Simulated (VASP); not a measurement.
# BeTl with RPBE: from relaxation to properties, part 2 of 4

Aim: relax BeTl, then compute properties on the relaxed cell. The cell is invented: it takes the structure of a Materials Project entry for TlHg (space group 166 there), with some of its atoms replaced by other elements, volume scaled by an estimate. It may not be a known or stable phase. Left out of this account: at least 1 further run (elastic: elastic constants of a metal on too coarse a mesh). The atoms of the start are displaced at random from the sites of a R-3m cell.

VASP 6.6.1; RPBE; plane waves and PAW (Tl_d, Be); invented cell.

Still holding for the runs below: This run has no spin polarisation. Its electron count is odd, so without a moment it is a metal by construction.

So far. Step 2 (Full relaxation (RPBE)): It ends with a largest force of 0.001 eV/Å and a pressure of 0.05 GPa.

## 3. Second relaxation

A relaxation keeps the plane waves of the cell it began with, so it is repeated from the new cell, on a basis made for it. The mesh changes with the cell too.

INCAR

```
SYSTEM = BeTl
PREC = Accurate
ENCUT = 400
EDIFF = 1E-06
NELM = 100
ISMEAR = -1
SIGMA = 0.05
LREAL = .FALSE.
ALGO = Normal
GGA = RP
LORBIT = 11
LWAVE = .FALSE.
LCHARG = .FALSE.
IBRION = 2
NSW = 60
ISIF = 3
EDIFFG = -0.01
```

POSCAR

```
BeTl
1.0
    1.7183062800      0.9920645900      3.7958474300
   -1.7183062800      0.9920645900      3.7958474300
    0.0000000000     -1.9841291800      3.7958474300
Tl Be
1 1
Direct
    0.0000000000      0.0000000000      0.0000000000
    0.5000000000      0.5000000000      0.5000000000
```

KPOINTS

```
Automatic mesh
0
Gamma
9 9 9
0 0 0
```

The projector-augmented-wave data sets are Tl_d and Be (PBE family, release 64).

The cell reached was symmetrised within 0.01 Å before this step, which raises the operations from 1 to 12, which the run then keeps.

Launch:

```console
$ mpirun -np 1 vasp_std
```

The log of the run:

```text
[banner, memory and clock lines left out]
running    1 mpi-ranks, on    1 nodes
 distrk:  each k-point on    1 cores,    1 groups
 distr:  one band on    1 cores,    1 groups

 POSCAR found type information on POSCAR TlBe
 POSCAR found :  2 types and       2 ions
 [... a notice as in an earlier step ...]

 LDA part: xc-table for (Slater+PW92), standard interpolation
 POSCAR, INCAR and KPOINTS ok, starting setup
 FFT: planning ... GRIDC
 FFT: planning ... GRID_SOFT
 FFT: planning ... GRID
 WAVECAR not read
 entering main loop
       N       E                     dE             d eps       ncg     rms          rms(c)
DAV:   1     0.416026962858E+02    0.41603E+02   -0.64099E+03  2086   0.934E+02
DAV:   2    -0.327411537365E+01   -0.44877E+02   -0.43491E+02  2023   0.199E+02
DAV:   3    -0.387674266500E+01   -0.60263E+00   -0.59914E+00  2268   0.223E+01
DAV:   4    -0.388003682475E+01   -0.32942E-02   -0.32915E-02  2098   0.188E+00
DAV:   5    -0.388007999720E+01   -0.43172E-04   -0.43171E-04  2298   0.222E-01    0.378E+00
DAV:   6    -0.378607540399E+01    0.94005E-01   -0.20684E-01  2029   0.468E+00    0.272E+00
DAV:   7    -0.377763144453E+01    0.84440E-02   -0.48343E-02  2134   0.209E+00    0.121E+00
DAV:   8    -0.377715217290E+01    0.47927E-03   -0.34724E-03  2026   0.572E-01    0.671E-02
DAV:   9    -0.377715052743E+01    0.16455E-05   -0.11916E-04  2266   0.123E-01    0.344E-02
DAV:  10    -0.377715556184E+01   -0.50344E-05   -0.22084E-05  2132   0.437E-02    0.764E-03
DAV:  11    -0.377715534953E+01    0.21231E-06   -0.89134E-07  1416   0.920E-03
   1 F= -.37771553E+01 E0= -.37728983E+01  d E =-.377716E+01
 curvature:   0.00 expect dE= 0.000E+00 dE for cont linesearch  0.000E+00
 trial: gam= 0.00000 g(F)=  0.196E-60 g(S)=  0.564E-03 ort = 0.000E+00 (trialstep = 0.100E+01)
 search vector abs. value=  0.564E-03
 bond charge predicted
       N       E                     dE             d eps       ncg     rms          rms(c)
DAV:   1    -0.378097976546E+01   -0.38242E-02   -0.75393E-02  2077   0.276E+00    0.318E-01
DAV:   2    -0.377810540097E+01    0.28744E-02   -0.54838E-03  2020   0.808E-01    0.115E-01
DAV:   3    -0.377763895660E+01    0.46644E-03   -0.12233E-03  2070   0.368E-01    0.847E-02
DAV:   4    -0.377759077167E+01    0.48185E-04   -0.13122E-04  2131   0.112E-01    0.759E-03
DAV:   5    -0.377758891712E+01    0.18545E-05   -0.22474E-05  2143   0.506E-02    0.833E-03
DAV:   6    -0.377758850422E+01    0.41290E-06   -0.10797E-06  1153   0.109E-02
   2 F= -.37775885E+01 E0= -.37733343E+01  d E =-.433155E-03
[...]
3 F= -.37777008E+01 E0= -.37734387E+01  d E =-.545464E-03
[...]
4 F= -.37777084E+01 E0= -.37734433E+01  d E =-.553018E-03
[...]
5 F= -.37777083E+01 E0= -.37734363E+01  d E =-.552967E-03
[...]
6 F= -.37777109E+01 E0= -.37734431E+01  d E =-.555507E-03
 curvature:  -0.44 expect dE=-0.855E-04 dE for cont linesearch -0.450E-06
 trial: gam= 0.38597 g(F)=  0.678E-61 g(S)=  0.194E-03 ort =-0.240E-04 (trialstep = 0.117E+01)
 search vector abs. value=  0.259E-03
 bond charge predicted
       N       E                     dE             d eps       ncg     rms          rms(c)
DAV:   1    -0.377910582961E+01   -0.13950E-02   -0.40353E-02  2095   0.190E+00    0.178E-01
DAV:   2    -0.377813555185E+01    0.97028E-03   -0.12886E-03  2056   0.401E-01    0.838E-02
DAV:   3    -0.377786132418E+01    0.27423E-03   -0.54431E-04  2089   0.248E-01    0.445E-02
DAV:   4    -0.377785359293E+01    0.77313E-05   -0.46990E-05  2112   0.676E-02    0.646E-03
DAV:   5    -0.377785366660E+01   -0.73665E-07   -0.65293E-06  2065   0.279E-02
   7 F= -.37778537E+01 E0= -.37735827E+01  d E =-.142810E-03
 trial-energy change:   -0.000143  1 .order   -0.000130   -0.000216   -0.000044
 step:   1.3686(harm=  1.4703)  dis= 0.00000  next Energy=    -3.777857 (dE=-0.147E-03)
 reached required accuracy - stopping structural energy minimisation
```

It took 41 s on 1 MPI rank of Intel Xeon 6975P-C (Granite Rapids), shared host; peak memory 0.18 GiB.

OUTCAR, selected parts (step 3):

```text
  LATTYP: Found a trigonal (rhomboedric) cell.
 ALAT       =     4.2831327711
 COS(alpha) =     0.6781095618

 Subroutine GETGRP returns: Found 12 space group operations
 (whereof 12 operations were pure point group operations)

The static configuration has the point symmetry D_3d.

 Found     85 irreducible k-points:

   k-points           NKPTS =     85   k-points in BZ     NKDIM =     85   number of bands    NBANDS=     11

   dimension x,y,z NGX =    28 NGY =   28 NGZ =   28
   dimension x,y,z NGXF=    56 NGYF=   56 NGZF=   56

   ENCUT  =  400.0 eV  29.40 Ry    5.42 a.u.   6.98  6.98  6.98*2*pi/ulx,y,z

   NELECT =      15.0000    total number of electrons

 E-fermi :   6.2387

 k-point     1 :       0.0000    0.0000    0.0000
  band No.  band energies     occupation
    ...
      3      -5.3764      2.00000
      4      -5.1208      2.00000
      5      -5.1208      2.00000
      6      -3.9037      2.00000
      7       5.7619      1.99986
      8       9.1533      0.00000
      9      11.1479      0.00000
     10      11.1479      0.00000
     11      16.0018      0.00000

 k-point     2 :       0.1111    0.0000    0.0000
  band No.  band energies     occupation
    ...
      3      -5.3238      2.00000
      4      -5.1622      2.00000
      5      -5.1337      2.00000
      6      -3.6743      2.00000
      7       5.8760      1.99859
      8       9.3645      0.00000
      9      10.2415      0.00000
     10      11.0460      0.00000
     11      14.9865      0.00000

  Total       -0.0087557     -0.0087557      0.0083276      0.0000000     -0.0000000      0.0000000
  in kB       -0.3594375     -0.3594375      0.3418637      0.0000000     -0.0000000      0.0000000
  external PRESSURE =      -0.1256705 kB  Pullay stress =       0.0000000 kB

  energy-cutoff  :      400.00
  volume of cell :       39.03
      direct lattice vectors                 reciprocal lattice vectors
     1.715579194  0.990490106  3.827933699     0.291446761  0.168266867  0.087079182
    -1.715579194  0.990490106  3.827933699    -0.291446761  0.168266867  0.087079182
    -0.000000000 -1.980980213  3.827933699     0.000000000 -0.336533733  0.087079182

 POSITION                                       TOTAL-FORCE (eV/Angst)
 -----------------------------------------------------------------------------------
     -0.00000     -1.98098      3.82793         0.000000      0.000000     -0.000000
     -0.00000      0.00000      5.74190        -0.000000      0.000000      0.000000
 -----------------------------------------------------------------------------------
    total drift:                                0.000000     -0.000000      0.000000

  FREE ENERGIE OF THE ION-ELECTRON SYSTEM (eV)
  ---------------------------------------------------
  free  energy   TOTEN  =        -3.7778536666 eV

  energy  without entropy=       -3.7693117031  energy(sigma->0) =       -3.77358268

 total charge
# of ion       s       p       d       tot
------------------------------------------
    1        1.089   0.597   9.620  11.306
    2        0.400   0.371   0.000   0.771
--------------------------------------------------
tot          1.489   0.968   9.620  12.077

[... 1 part as in an earlier step ...]

[... 7 further parts left out ...]
```

CONTCAR:

```
BeTl
   1.00000000000000
     1.7155791944902046    0.9904901064625735    3.8279336987858654
    -1.7155791944902046    0.9904901064625735    3.8279336987858654
    -0.0000000000000000   -1.9809802129251470    3.8279336987858654
  Tl              Be
     1     1
Direct
     0.0000000000000000    0.0000000000000000    1.0000000000000000
     0.5000000000000000    0.5000000000000000    0.5000000000000000
```

The k-mesh is coarse for a metal. The run keeps the 12 symmetry operations of its start, so it cannot find a distortion of lower symmetry.

Relaxation path:

| step | energy less that of the first step (eV) | largest force (eV/Å) | pressure (GPa) | volume (Å³) |
| --- | --- | --- | --- | --- |
| 1 | 0.0000 | 0.0000 | 0.22 | 38.82 |
| 2 | -0.0004 | 0.0000 | 0.03 | 38.97 |
| 3 | -0.0005 | 0.0000 | -0.12 | 39.07 |
| 4 | -0.0006 | 0.0000 | -0.13 | 39.09 |
| 5 | -0.0006 | 0.0000 | -0.19 | 39.13 |
| 6 | -0.0006 | 0.0000 | -0.18 | 39.10 |
| 7 | -0.0007 | 0.0000 | -0.01 | 39.03 |

| conventional cell, symmetrised | before | after | change |
| --- | --- | --- | --- |
| a (Å) | 3.437 | 3.431 | -0.2 % |
| b (Å) | 3.437 | 3.431 | -0.2 % |
| c (Å) | 11.388 | 11.484 | +0.8 % |
| volume (Å³/atom) | 19.41 | 19.51 | +0.5 % |

Final coordinates:

```xyz
2
Lattice="1.7156 0.9905 3.8279 -1.7156 0.9905 3.8279 0.0000 -1.9810 3.8279" Properties=species:S:1:pos:R:3 pbc="T T T"
Tl    0.0000    0.0000    0.0000
Be    0.0000    0.0000    5.7419
```

Numbers from this step:

- irreducible k-points: 85
- symmetry operations: 12
- free energy (TOTEN): -3.778 eV
- Fermi energy: 6.239 eV
- pressure: -0.01257 GPa
- SCF cycles over all ionic steps: 41

It ends with forces that vanish by symmetry and a pressure of -0.01 GPa.

## 4. Density, ELF and potential (RPBE)

The relaxed cell gets a fresh self-consistent run, on a basis set for its own volume, to fix the density and to check the remaining stress.

INCAR: that of step 3 with these lines changed.

```diff
@@ -12,6 +12,5 @@
 LWAVE = .FALSE.
-LCHARG = .FALSE.
-IBRION = 2
-NSW = 60
-ISIF = 3
-EDIFFG = -0.01
+LCHARG = .TRUE.
+ISIF = 2
+LELF = .TRUE.
+LVHAR = .TRUE.
```

POSCAR

```
BeTl
1.0
    1.7155791945      0.9904901065      3.8279336988
   -1.7155791945      0.9904901065      3.8279336988
    0.0000000000     -1.9809802129      3.8279336988
Tl Be
1 1
Direct
    0.0000000000      0.0000000000      0.0000000000
    0.5000000000      0.5000000000      0.5000000000
```

KPOINTS is that of step 3.

Launch:

```console
$ mpirun -np 1 vasp_std
```

The log of the run:

```text
[... set-up lines as in an earlier step ...]
 entering main loop
       N       E                     dE             d eps       ncg     rms          rms(c)
DAV:   1     0.408633753093E+02    0.40863E+02   -0.65567E+03  2070   0.941E+02
DAV:   2    -0.328116466321E+01   -0.44145E+02   -0.42925E+02  2056   0.197E+02
DAV:   3    -0.387341536406E+01   -0.59225E+00   -0.57693E+00  2232   0.218E+01
DAV:   4    -0.387656330262E+01   -0.31479E-02   -0.31467E-02  2131   0.184E+00
DAV:   5    -0.387660508560E+01   -0.41783E-04   -0.41781E-04  2255   0.214E-01    0.375E+00
DAV:   6    -0.378638129147E+01    0.90224E-01   -0.20062E-01  2056   0.460E+00    0.270E+00
DAV:   7    -0.377840708701E+01    0.79742E-02   -0.45836E-02  2140   0.206E+00    0.119E+00
DAV:   8    -0.377798989756E+01    0.41719E-03   -0.33500E-03  2023   0.564E-01    0.680E-02
DAV:   9    -0.377799057884E+01   -0.68128E-06   -0.10592E-04  2268   0.115E-01    0.378E-02
DAV:  10    -0.377799570097E+01   -0.51221E-05   -0.19359E-05  2114   0.415E-02    0.699E-03
DAV:  11    -0.377799556477E+01    0.13620E-06   -0.79392E-07  1333   0.890E-03
   1 F= -.37779956E+01 E0= -.37737249E+01  d E =-.854140E-02
```

Run time: 12 s. Hardware: 1 MPI rank; peak memory 0.17 GiB.

OUTCAR, selected parts (step 4):

```text
  LATTYP: Found a trigonal (rhomboedric) cell.
 ALAT       =     4.3101460562
 COS(alpha) =     0.6831398943

The static configuration has the point symmetry D_3d.

 Found     85 irreducible k-points:

   ENCUT  =  400.0 eV  29.40 Ry    5.42 a.u.   7.03  7.03  7.03*2*pi/ulx,y,z

   NELECT =      15.0000    total number of electrons

 E-fermi :   6.2387

 k-point     1 :       0.0000    0.0000    0.0000
  band No.  band energies     occupation
    ...
      3      -5.3754      2.00000
      4      -5.1194      2.00000
      5      -5.1194      2.00000
      6      -3.9036      2.00000
      7       5.7619      1.99986
      8       9.1535      0.00000
      9      11.1479      0.00000
     10      11.1479      0.00000
     11      16.0016      0.00000

 k-point     2 :       0.1111   -0.0000    0.0000
  band No.  band energies     occupation
    ...
      3      -5.3228      2.00000
      4      -5.1608      2.00000
      5      -5.1323      2.00000
      6      -3.6742      2.00000
      7       5.8760      1.99859
      8       9.3647      0.00000
      9      10.2415      0.00000
     10      11.0459      0.00000
     11      14.9864      0.00000

  Total       -0.0279298     -0.0279298     -0.0010005      0.0000000     -0.0000000      0.0000000
  in kB       -1.1465747     -1.1465747     -0.0410722      0.0000000     -0.0000000      0.0000000
  external PRESSURE =      -0.7780739 kB  Pullay stress =       0.0000000 kB

  energy-cutoff  :      400.00
  volume of cell :       39.03
      direct lattice vectors                 reciprocal lattice vectors
     1.715579195  0.990490107  3.827933699     0.291446761  0.168266867  0.087079181
    -1.715579195  0.990490107  3.827933699    -0.291446761  0.168266867  0.087079181
     0.000000000 -1.980980213  3.827933699     0.000000000 -0.336533733  0.087079182

 POSITION                                       TOTAL-FORCE (eV/Angst)
 -----------------------------------------------------------------------------------
      0.00000      0.00000      0.00000         0.000000      0.000000     -0.000000
      0.00000      0.00000      5.74190         0.000000      0.000000      0.000000
 -----------------------------------------------------------------------------------
    total drift:                                0.000000      0.000000     -0.000000

  FREE ENERGIE OF THE ION-ELECTRON SYSTEM (eV)
  ---------------------------------------------------
  free  energy   TOTEN  =        -3.7779955648 eV

  energy  without entropy=       -3.7694541680  energy(sigma->0) =       -3.77372487

[... 5 parts as in an earlier step ...]

[... 6 further parts left out ...]
```

Numbers from this step:

```
SCF cycles : 11
pressure   : -0.07781 GPa
```

Valence electrons inside each PAW sphere by angular momentum. Sphere charges, by row:

| atom | s (e) | p (e) | d (e) | tot (e) |
| --- | --- | --- | --- | --- |
| Tl1 | 1.089 | 0.597 | 9.62 | 11.31 |
| Be2 | 0.4 | 0.371 | 0 | 0.771 |

Electrostatic potential energy in the ac plane at fractional y = 0.000, with atoms of Tl within 0.2 Å of it. With pseudopotentials it is smooth inside the atoms' cores, unlike the true potential.

Ten even steps from '_' (-79 eV) to '@' (3 eV), each cell a mean:
```
____..++%%@@@@@@@@@@@@%%==..
..__..--##@@@@@@@@@@@@@@##==
++----==**@@@@@@@@@@@@@@@@%%
@@%%****##@@@@@@@@@@@@@@@@@@
@@@@@@@@@@@@@@@@@@@@@@@@@@@@
@@@@@@@@@@@@@@@@@@@@@@@@@@@@
@@@@@@@@@@@@@@@@@@@@@@@@@@@@
@@@@@@@@@@@@@@@@@@@@@@@@@@@@
@@@@@@@@@@@@@@@@@@@@%%##%%@@
%%@@@@@@@@@@@@@@@@%%**==++**
==##@@@@@@@@@@@@@@%%++::..::
__--##@@@@@@@@@@@@@@**--____
____==##@@@@@@@@@@@@%%++..__
```
Columns run along a (4.3 Å; values clipped at the 3rd and 97th percentile), rows up along c (4.3 Å). Atoms in or near the plane, at fractional coordinates: Tl at (0.00, 0.00).

ELF in the ac plane at fractional y = 0.000, with atoms of Tl within 0.2 Å of it. It is the smooth field of the valence electrons, not physical close to the nuclei.

Ten even steps from '0' (0.04) to '9' (0.43), each cell a mean:
```
00288765677972
31279765567898
97689766556788
89999755555677
77777544455566
66665433345555
55555433355666
66555444456777
77655545579988
87765556689889
79876556789523
16987656779500
51797765678820
```
Columns run along a (4.3 Å), rows up along c (4.3 Å). Atoms in or near the plane, at fractional coordinates: Tl at (0.00, 0.00).

Valence density in the ac plane at fractional y = 0.000, with atoms of Tl within 0.2 Å of it. It is the smooth field of the valence electrons, not physical close to the nuclei.

Ten even steps from '0' (0.1 e/Å³) to '9' (6.8 e/Å³), each cell a mean:
```
98520000000025
56521000000002
13321000000000
00110000000000
00000000000000
00000000000000
00000000000000
00000000000000
00000000000000
00000000001221
21000000001354
63100000001368
96200000000259
```
Columns run along a (4.3 Å), rows up along c (4.3 Å). Atoms in or near the plane, at fractional coordinates: Tl at (0.00, 0.00).

In this run the pressure is -0.08 GPa, small enough to go on; single stress components reach 0.11 GPa.

(Part 2 of 4 ends here.)

[Lines on the potential files, build, host, timing and source positions are cut from VASP's logs without a mark.]

[Logs are printed without paths, hosts, clocks, repeated set-up lines and the standing remarks that a program may print on its own settings, such as how far it seeks lower states.]

[Hosts, paths, dates, database ids (printed as entryN), source tags and the programs' standing remarks are cut or masked in the printed files.]

[A measured line is paired with the nearest computed mode of its activity, which favours agreement.]

[In band tables of VASP the shares of atoms and orbitals are scaled to a sum of 1 inside the atoms' spheres.]
